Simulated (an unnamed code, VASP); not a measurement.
# TaSeS in VASP and in the unnamed code

The input INCAR:

```
SYSTEM = TaSeS
ALGO     = Fast           ! electronic algorithm
DIPOL    = 0.5 0.5 0.391
EDIFF    = 1E-7           ! SCF threshold, eV
ENCUT    = 520            ! plane-wave cutoff, eV
GGA      = PE             ! functional
IDIPOL   = 3            
ISIF     = 2              ! what is computed and relaxed
ISMEAR   = 0              ! smearing method
IVDW     = 12             ! dispersion correction
LASPH    = .True.         ! aspherical terms in the spheres
LCHARG   = .False.        ! write CHGCAR
LDIPOL   = .True.       
LREAL    = .False.        ! projectors in reciprocal space
LWAVE    = .False.        ! write WAVECAR
NBANDS   = 32             ! bands
NELM     = 100            ! most SCF steps
PREC     = Accurate       ! precision mode
SIGMA    = 0.1            ! smearing width, eV
```

The input KPOINTS:

```
k-points
0
Gamma
  12 12 1
  0 0 0
```

File POSCAR:

```
TaSeS
1.0
    3.4014425588      0.0000000000      0.0000000000
   -1.7007212794      2.9457356654      0.0000000000
    0.0000000000      0.0000000000     23.9034007118
Ta S Se
2 2 2
Direct
    0.0000000000      0.0000000000      0.2595881644
   -0.3333333333      0.3333333333      0.5282403296
    0.3333333333      0.6666666667      0.3222010311
    0.0000000000      1.0000000000      0.5908531963
    0.6666666667      0.3333333333      0.1882577318
    0.3333333333      0.6666666667      0.4569098969
```

Input for the unnamed code:

```yaml
crystal:
  lattice:
    - [3.4014425588, 0.0, 0.0]
    - [-1.7007212794, 2.9457356654, 0.0]
    - [0.0, 0.0, 23.9034007118]
  atoms:
    - { symbol: Ta, position: [0.0, 0.0, 0.2595881644] }
    - { symbol: S, position: [0.3333333333, 0.6666666667, 0.3222010311] }
    - { symbol: Se, position: [0.6666666667, 0.3333333333, 0.1882577318] }
    - { symbol: Ta, position: [-0.3333333333, 0.3333333333, 0.5282403296] }
    - { symbol: S, position: [0.0, 1.0, 0.5908531963] }
    - { symbol: Se, position: [0.3333333333, 0.6666666667, 0.4569098969] }
basis:
  ecutwfc: 420
kpoints:
  mp_grid: { grid: [12, 12, 1] }
hamiltonian:
  xc: pbe
  dispersion: d3bj
scf:
  occupations: { method: gaussian, width: 0.1 }
output:
  forces: true
  eigenvalues: true
  write_density: true
  write_potential: true
  elf: true
  volumetric_format: npy
efield:
  axis: 3
  dipole_correction: true
  ramp_width: 0.04
```

Alike in both runs: task single point; functional PBE; dispersion D3(BJ); k mesh 12 × 12 × 1; occupations gaussian, width 0.1 eV; no spin polarisation.

|  | VASP | unnamed code |
| --- | --- | --- |
| version | VASP 6.6.1 | unnamed code |
| potentials or method | VASP PAW PBE potentials, release 64 (Ta_pv, S, Se) | scalar-relativistic, plane waves, PAW |
| plane-wave cutoff (eV) | 520 | 420 |
| valence electrons in the cell | 46 | 70 |

VASP gave:

- gap on the k mesh at the Fermi level (eV): none
- rms of the force components (eV/Å): 0.067
- work function, face that differs most (eV): 5.01

Question: Estimate the unnamed code's values.

Answer: gap on the k mesh at the Fermi level (eV): none; rms of the force components (eV/Å): 0.073; work function, face that differs most (eV): 5.06.

A gap of «none» marks a metal or a gap that the smearing closes. With one functional, cell and mesh, what is left measures potentials, basis and numerics. The two sets of potentials don't hold the same shells in valence. The unnamed code warned: «xc_potential_rough_in_thin_density».

Spin-orbit coupling is left out, which matters for the levels of Ta.

How long it took:

|  | VASP | unnamed code |
| --- | --- | --- |
| wall time | not given | 21 s |
| run on | 1 core | 1 thread |
| processor | AMD EPYC 9R45 (Zen 5) | Arm Neoverse V1 |
| launch command | `mpirun -np 1 vasp_std > vasp.out` | `dft run input.yaml --threads 1 --pin off --max-ram 3072MiB --backend cpu --events-out ev --progress --plain --runs-dir out` |

Each run was timed once on a host shared with other jobs, which can slow it. A time includes anything else that the run computed. The unnamed code was a development build.
